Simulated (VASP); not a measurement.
# A VASP study of Pb2SO (PBE): structure first, properties next, part 2 of 3

Wanted: the relaxed cell of Pb2SO and its properties. The cell is invented: it takes the structure of a Materials Project entry for PbS (space group 187 there), with some of its atoms replaced by other elements, volume scaled by an estimate. It may not be a known or stable phase. Left out of this account: 1 further run (elastic: elastic constants of a metal on too coarse a mesh).

VASP 6.6.1; PBE; plane waves and PAW (Pb_d, S, O); invented cell.

Still holding for the runs below: The k-mesh is coarse for a metal.

So far. Step 2 (Full relaxation (PBE)): It ends with a largest force of 0.005 eV/Å and a pressure of -0.01 GPa. Step 3 (Second relaxation): It ends with a largest force of 0.005 eV/Å and a pressure of -0.02 GPa. The volume moved by under 0.01 %: the run met its threshold at the first step. The relaxed cell has a = 3.801, c = 7.136 Å (conventional setting).

### Step 4. Density, ELF and potential (PBE)

A single point on the relaxed cell gives a clean self-consistent state, with density, ELF and potential written out.

The input, INCAR:

```
SYSTEM = Pb2SO
PREC = Accurate
ENCUT = 520
EDIFF = 1E-06
NELM = 100
ISMEAR = -1
SIGMA = 0.05
LREAL = .FALSE.
ALGO = Normal
GGA = PE
LORBIT = 11
LWAVE = .FALSE.
LCHARG = .TRUE.
ISIF = 2
LELF = .TRUE.
LVHAR = .TRUE.
```

The input, POSCAR:

```
Pb2SO
1.0
    3.8005449973      0.0000000093      0.0000000000
   -1.9002729825      3.2913691168      0.0000000000
    0.0000000000      0.0000000000      7.1359378745
Pb S O
2 1 1
Direct
    0.0000000000      0.0000000000      0.2759835236
    0.0000000000      0.0000000000      0.7240164764
    0.6666666700      0.3333333300      0.0000000000
    0.6666666700      0.3333333300      0.5000000000
```

The input, KPOINTS:

```
Automatic mesh
0
Gamma
6 6 3
0 0 0
```

The projector-augmented-wave data sets are Pb_d, S and O (PBE family, release 64).

On the command line:

```
> mpirun -np 2 vasp_std
```

What it wrote:

```text
[banner, memory and clock lines left out]
running    2 mpi-ranks, on    1 nodes
 distrk:  each k-point on    2 cores,    1 groups
 distr:  one band on    1 cores,    2 groups

 POSCAR found type information on POSCAR PbS O
 POSCAR found :  3 types and       4 ions
 LDA part: xc-table for (Slater+PW92), standard interpolation
 POSCAR, INCAR and KPOINTS ok, starting setup
 FFT: planning ... GRIDC
 FFT: planning ... GRID_SOFT
 FFT: planning ... GRID
 WAVECAR not read
 entering main loop
       N       E                     dE             d eps       ncg     rms          rms(c)
[... 1 cycle as in an earlier step ...]
DAV:   2     0.349420032924E+02   -0.40516E+03   -0.39975E+03   696   0.479E+02
[... 2 cycles as in an earlier step ...]
DAV:   5    -0.216390725714E+02   -0.62363E-01   -0.62353E-01   984   0.671E+00    0.103E+01
DAV:   6    -0.191310241935E+02    0.25080E+01   -0.24842E+01   976   0.312E+01    0.823E+00
DAV:   7    -0.184957631232E+02    0.63526E+00   -0.92387E+00   912   0.131E+01    0.312E+00
[... 1 cycle as in an earlier step ...]
DAV:   9    -0.184620656558E+02    0.76646E-03   -0.11434E-01  1080   0.232E+00    0.530E-01
DAV:  10    -0.184587482613E+02    0.33174E-02   -0.33701E-02  1040   0.120E+00    0.135E-01
[... 1 cycle as in an earlier step ...]
DAV:  12    -0.184593244060E+02   -0.12656E-03   -0.26966E-04   896   0.155E-01    0.264E-02
DAV:  13    -0.184593197711E+02    0.46349E-05   -0.54025E-05  1056   0.538E-02    0.181E-02
DAV:  14    -0.184593193230E+02    0.44814E-06   -0.14774E-05   904   0.224E-02    0.623E-03
DAV:  15    -0.184593194973E+02   -0.17435E-06   -0.80648E-07   520   0.720E-03
   1 F= -.18459319E+02 E0= -.18458233E+02  d E =-.217321E-02
```

It took 8.4 s on 2 MPI ranks of Intel Xeon 6975P-C (Granite Rapids), shared host; peak memory 0.31 GiB.

OUTCAR, selected parts (step 4):

```text
The static configuration has the point symmetry D_3h.

 Found     14 irreducible k-points:

   NELECT =      40.0000    total number of electrons

 E-fermi :   5.8414

  Total       -0.0034734     -0.0034734     -0.0226634      0.0000000     -0.0000000      0.0000000
  in kB       -0.0623435     -0.0623436     -0.4067831      0.0000000     -0.0000000      0.0000000
  external PRESSURE =      -0.1771567 kB  Pullay stress =       0.0000000 kB

 POSITION                                       TOTAL-FORCE (eV/Angst)
 -----------------------------------------------------------------------------------
      0.00000      0.00000      1.96940         0.000000      0.000000     -0.004992
      0.00000      0.00000      5.16654         0.000000      0.000000      0.004992
      1.90027      1.09712      0.00000         0.000000     -0.000000      0.000000
      1.90027      1.09712      3.56797        -0.000000     -0.000000      0.000000
 -----------------------------------------------------------------------------------
    total drift:                               -0.000025      0.000030      0.000000

  FREE ENERGIE OF THE ION-ELECTRON SYSTEM (eV)
  ---------------------------------------------------
  free  energy   TOTEN  =       -18.4593194973 eV

  energy  without entropy=      -18.4571462884  energy(sigma->0) =      -18.45823289

[... 16 parts as in an earlier step ...]
```

Numbers from this step:

```yaml
scf_cycles: 15
```

Valence electrons inside each PAW sphere by angular momentum. Sphere charges, by row:

```csv
atom,s (e),p (e),d (e),tot (e)
Pb1,1.48,0.493,9.846,11.82
Pb2,1.48,0.493,9.846,11.82
S3,1.356,2.338,0,3.695
O4,1.587,3.254,0,4.841
```

ELF in the ac plane at fractional y = 0.333, with atoms of S and O within 0.2 Å of it. It is the smooth field of the valence electrons, not physical close to the nuclei.

Values, 24 rows by 14 columns, each cell a mean:
```
0.52 0.21 0.07 0.13 0.40 0.73 0.84 0.83 0.68 0.50 0.60 0.79 0.85 0.80
0.40 0.17 0.08 0.11 0.30 0.63 0.80 0.85 0.81 0.76 0.79 0.84 0.83 0.72
0.23 0.15 0.13 0.14 0.19 0.38 0.62 0.78 0.82 0.82 0.82 0.80 0.69 0.48
0.19 0.20 0.23 0.21 0.19 0.22 0.35 0.56 0.66 0.70 0.68 0.60 0.43 0.27
0.25 0.32 0.36 0.34 0.27 0.19 0.17 0.22 0.28 0.32 0.30 0.24 0.18 0.18
0.31 0.40 0.44 0.42 0.34 0.23 0.15 0.10 0.10 0.10 0.10 0.10 0.13 0.20
0.33 0.42 0.46 0.44 0.36 0.24 0.14 0.08 0.07 0.07 0.07 0.08 0.12 0.20
0.28 0.38 0.43 0.41 0.32 0.20 0.13 0.12 0.17 0.21 0.19 0.14 0.12 0.16
0.19 0.27 0.32 0.30 0.21 0.14 0.18 0.38 0.55 0.62 0.59 0.44 0.24 0.15
0.14 0.17 0.21 0.19 0.14 0.17 0.36 0.66 0.78 0.81 0.80 0.71 0.47 0.23
0.15 0.10 0.09 0.09 0.12 0.30 0.60 0.81 0.79 0.72 0.76 0.81 0.70 0.42
0.18 0.08 0.06 0.07 0.13 0.37 0.67 0.81 0.71 0.49 0.61 0.79 0.75 0.50
0.16 0.09 0.08 0.08 0.12 0.32 0.63 0.81 0.77 0.66 0.72 0.81 0.72 0.45
0.13 0.13 0.16 0.14 0.12 0.21 0.46 0.75 0.82 0.82 0.82 0.78 0.58 0.30
0.17 0.24 0.30 0.27 0.19 0.14 0.21 0.46 0.63 0.69 0.66 0.53 0.29 0.16
0.25 0.34 0.39 0.37 0.28 0.17 0.13 0.19 0.30 0.36 0.33 0.23 0.14 0.15
0.32 0.41 0.46 0.44 0.36 0.23 0.14 0.08 0.08 0.08 0.08 0.08 0.11 0.19
0.33 0.41 0.46 0.44 0.36 0.24 0.15 0.08 0.07 0.06 0.07 0.08 0.12 0.20
0.27 0.34 0.39 0.37 0.29 0.20 0.16 0.18 0.22 0.24 0.23 0.19 0.16 0.18
0.20 0.25 0.29 0.27 0.21 0.19 0.25 0.41 0.52 0.57 0.55 0.46 0.31 0.21
0.21 0.16 0.15 0.15 0.18 0.33 0.55 0.74 0.80 0.81 0.80 0.77 0.63 0.42
0.33 0.15 0.09 0.11 0.24 0.54 0.75 0.84 0.84 0.82 0.83 0.84 0.80 0.64
0.50 0.20 0.07 0.12 0.38 0.72 0.84 0.84 0.73 0.59 0.66 0.81 0.85 0.79
0.56 0.23 0.07 0.14 0.44 0.76 0.85 0.81 0.59 0.34 0.47 0.75 0.85 0.82
```
Columns run along a (3.8 Å), rows up along c (7.1 Å). Atoms in or near the plane, at fractional coordinates: S at (0.67, 0.00), O at (0.67, 0.50).

Valence density in the ac plane at fractional y = 0.333, with atoms of S and O within 0.2 Å of it. It is the smooth field of the valence electrons, not physical close to the nuclei.

Ten steps, logarithmic in the rise over the least value, from '_' (0.1 e/Å³) to '@' (7.2 e/Å³), each cell a mean:
```
::______..--==++++==++++++==
..______..::==++++++++++==--
..........::--====++====--::
............::::--------::::
::::--::::..................
::------::::..__________....
::--==----::..__________....
::------::..................
..::::::......::--------::..
............::==++****==--::
..________::--**%%@@%%##==::
..________::==##@@@@@@%%++--
..________::==**%%@@@@##++::
..______....--++**####++--::
..::::::....::--======--::..
::::----::......::::::......
::--------::..__________....
::--==----::..__________....
::------::..................
..::::::......::::::::::::..
..........::::--========--::
..______..::--++++++++++==--
::______..--==++++++++++++--
::______..--++++++__--++++==
```
Columns run along a (3.8 Å), rows up along c (7.1 Å). Atoms in or near the plane, at fractional coordinates: S at (0.67, 0.00), O at (0.67, 0.50).

Electrostatic potential energy in the ac plane at fractional y = 0.333, with atoms of S and O within 0.2 Å of it. With pseudopotentials it is smooth inside the atoms' cores, unlike the true potential.

Ten even steps from '0' (-68 eV) to '9' (4 eV), each cell a mean:
```
99999983000169
99999996312589
99999999877899
99999999999999
98889999999999
88888999999999
88888999999999
98889999999999
99999999999999
99999999988999
99999998423699
99999996222599
99999997322699
99999999756899
99999999999999
98889999999999
88888999999999
88888999999999
98889999999999
99999999999999
99999999888999
99999997534789
99999983000279
99999972000069
```
Columns run along a (3.8 Å; values clipped at the 3rd and 97th percentile), rows up along c (7.1 Å). Atoms in or near the plane, at fractional coordinates: S at (0.67, 0.00), O at (0.67, 0.50).

In this run the pressure is -0.02 GPa, small enough to go on.

### Step 5. Bands along the symmetry lines (PBE)

The mesh alone shows little of the dispersion and can miss band extrema, so KPOINTS_OPT adds a path through the symmetry points after the self-consistent cycle.

INCAR, as its differences from that of step 4:

```diff
@@ -12,5 +12,3 @@
 LWAVE = .FALSE.
-LCHARG = .TRUE.
-ISIF = 2
-LELF = .TRUE.
-LVHAR = .TRUE.
+LCHARG = .FALSE.
+KPAR = 2
```

POSCAR is that of step 4.

KPOINTS is that of step 4.

The input, KPOINTS_OPT:

```
Line mode
16
Line-mode
Reciprocal
  0.00000000   0.00000000   0.00000000 GAMMA
  0.50000000   0.00000000   0.00000000 M

  0.50000000   0.00000000   0.00000000 M
  0.33333333   0.33333333   0.00000000 K

  0.33333333   0.33333333   0.00000000 K
  0.00000000   0.00000000   0.00000000 GAMMA

  0.00000000   0.00000000   0.00000000 GAMMA
  0.00000000   0.00000000   0.50000000 A

  0.00000000   0.00000000   0.50000000 A
  0.50000000   0.00000000   0.50000000 L

  0.50000000   0.00000000   0.50000000 L
  0.33333333   0.33333333   0.50000000 H

  0.33333333   0.33333333   0.50000000 H
  0.00000000   0.00000000   0.50000000 A

  0.50000000   0.00000000   0.50000000 L
  0.50000000   0.00000000   0.00000000 M

  0.33333333   0.33333333   0.00000000 K
  0.33333333   0.33333333   0.50000000 H
```

On the command line:

```
> mpirun -np 2 vasp_std
```

What it wrote:

```text
[... set-up lines as in an earlier step ...]
 entering main loop
       N       E                     dE             d eps       ncg     rms          rms(c)
[... 15 cycles as in an earlier step ...]
   1 F= -.18459319E+02 E0= -.18458233E+02  d E =-.217321E-02
 Start KPOINTS_OPT (optional k-point list driver)
k-point batch [1-14\144]
       N       E                     dE             ncg
DAV:   1     0.341565333229E+04   -0.42089E+04      672
DAV:   2    -0.220681794245E+04   -0.56225E+04      680
DAV:   3    -0.296904646385E+04   -0.76223E+03      904
DAV:   4    -0.299979714531E+04   -0.30751E+02      744
DAV:   5    -0.300103964615E+04   -0.12425E+01     1000
DAV:   6    -0.300106626631E+04   -0.26620E-01      872
DAV:   7    -0.300106682961E+04   -0.56330E-03     1040
DAV:   8    -0.300106683599E+04   -0.63833E-05      728
DAV:   9    -0.300106683629E+04   -0.29788E-06      624
[...]
k-point batch [141-144\144]
       N       E                     dE             ncg
DAV:   1     0.153296995991E+05   -0.46913E+04      192
DAV:   2     0.137460690141E+05   -0.15836E+04      216
DAV:   3     0.135762669829E+05   -0.16980E+03      240
DAV:   4     0.135697734358E+05   -0.64935E+01      232
DAV:   5     0.135695033409E+05   -0.27009E+00      264
DAV:   6     0.135694902240E+05   -0.13117E-01      248
DAV:   7     0.135694898470E+05   -0.37703E-03      272
DAV:   8     0.135694898441E+05   -0.28981E-05      216
DAV:   9     0.135694898440E+05   -0.90044E-07      184
```

Wall time 39 s (2 MPI ranks); peak memory 0.43 GiB.

From OUTCAR (step 5):

```text
   NELECT =      40.0000    total number of electrons

 E-fermi :   5.8414

[... 20 parts as in an earlier step ...]

[... 2 further parts left out ...]
```

Spin-orbit coupling is off here; with elements this heavy it splits and shifts levels by tenths of an eV or more.

The electronic bands at the labelled points (eV, zero at the Fermi level; # counts the bands kept):

```
          point     #5     #6     #7     #8     #9   #10
              Γ  -1.94  -0.97  -0.97   0.20   0.85  4.68
0.47 of the way  -1.97  -1.82  -1.30  -1.25   2.26  2.82
              M  -2.72  -1.91  -1.47  -1.47   1.39  2.88
0.53 of the way  -3.76  -2.03  -1.41  -0.68   0.77  1.51
              K  -4.04  -2.38  -1.35  -0.06  -0.04  1.72
0.53 of the way  -1.91  -1.63  -1.56  -1.46   2.39  2.65
              Γ  -1.94  -0.97  -0.97   0.20   0.85  4.68
0.47 of the way  -1.92  -0.99  -0.99  -0.70   2.09  4.77
              A  -1.90  -1.25  -1.01  -1.01   3.82  4.05
0.47 of the way  -2.14  -1.45  -0.80  -0.64   1.67  2.84
              L  -2.43  -1.90  -1.56  -1.55   0.88  1.51
0.47 of the way  -2.83  -2.62  -1.62  -1.38   1.23  2.00
              H  -3.24  -2.85  -1.81  -1.42   1.27  2.20
0.53 of the way  -2.40  -1.96  -0.72  -0.59   1.80  2.83
              A  -1.90  -1.25  -1.01  -1.01   3.82  4.05
      jump to L  -2.43  -1.90  -1.56  -1.55   0.88  1.51
0.53 of the way  -2.64  -2.62  -1.64  -1.00   1.19  1.98
              M  -2.72  -1.91  -1.47  -1.47   1.39  2.88
      jump to K  -4.04  -2.38  -1.35  -0.06  -0.04  1.72
0.47 of the way  -3.26  -2.81  -1.92  -0.36   0.47  2.43
              H  -3.24  -2.85  -1.81  -1.42   1.27  2.20
```

Of the projections kept (Pb, S, O), the largest for each band there; the rest of the weight can lie on other orbitals:

| point | #5 | #6 | #7 | #8 | #9 | #10 |
| --- | --- | --- | --- | --- | --- | --- |
| Γ | O 0.91 | S 0.89 | S 0.89 | O 0.37 | Pb 0.73 | Pb 0.91 |
| M | O 0.63 | Pb 0.49 | S 0.58 | O 0.62 | O 0.47 | Pb 0.52 |
| K | Pb 0.35 | O 0.57 | O 0.62 | Pb 1.00 | O 0.59 | Pb 0.81 |
| Γ | O 0.91 | S 0.89 | S 0.89 | O 0.37 | Pb 0.73 | Pb 0.91 |
| A | O 0.95 | O 0.76 | S 0.94 | S 0.94 | Pb 0.56 | Pb 0.58 |
| L | O 0.88 | S 0.86 | O 0.56 | Pb 0.37 | Pb 0.65 | Pb 0.56 |

The electronic bands as a text plot (rows in eV, shown from -8.0 to 1.5 only):

```
    1.3 | *     ***                    *     *****         **   *
    0.9 |*         *    *     **        *****             *    *
    0.5 |              *
    0.1 |**         ***       **                             **
   -0.3 |           *  *     *  *                             *
   -0.7 |  *       *    *   *      *****           ******      *
   -1.1 |****            * ***********  *         **   ******   *
   -1.5 | *  *************** *     ** ** **********   * *  ****
   -1.9 |***********    *************** ****  ***    * ****     *
   -2.3 |*****      ****  ********** * ******       ***  ** ** *
   -2.7 |   * ****       *  *       * *     *****  ** *** *** * *
   -3.1 |    *    *      ***         * *      *********   **   *
   -3.5 |      *   *    * *           ****************        * *
   -3.9 |     ************              *******             *****
   -4.3 |       *******                                   *****
   -4.6 |
   -5.0 |
   -5.4 |
   -5.8 |
   -6.2 |            *                                       *
   -6.6 |          ** **                                      *
   -7.0 |       ***     *             *              **    **  *
   -7.4 |***   *            ********** **************  ****     *
   -7.8 |   ***          ***
         Γ       M   K         Γ   A       L    H       A|L M|K H
```

There is no gap at this level.

[end of part 2 of 3]

[Lines on the potential files, build, host, timing and source positions are cut from VASP's logs without a mark.]

[Logs are printed without paths, hosts, clocks, repeated set-up lines and the standing remarks that a program may print on its own settings, such as how far it seeks lower states.]

[Hosts, paths, dates, database ids (printed as entryN), source tags and the programs' standing remarks are cut or masked in the printed files.]

[A measured line is paired with the nearest computed mode of its activity, which favours agreement.]

[In band tables of VASP the shares of atoms and orbitals are scaled to a sum of 1 inside the atoms' spheres.]
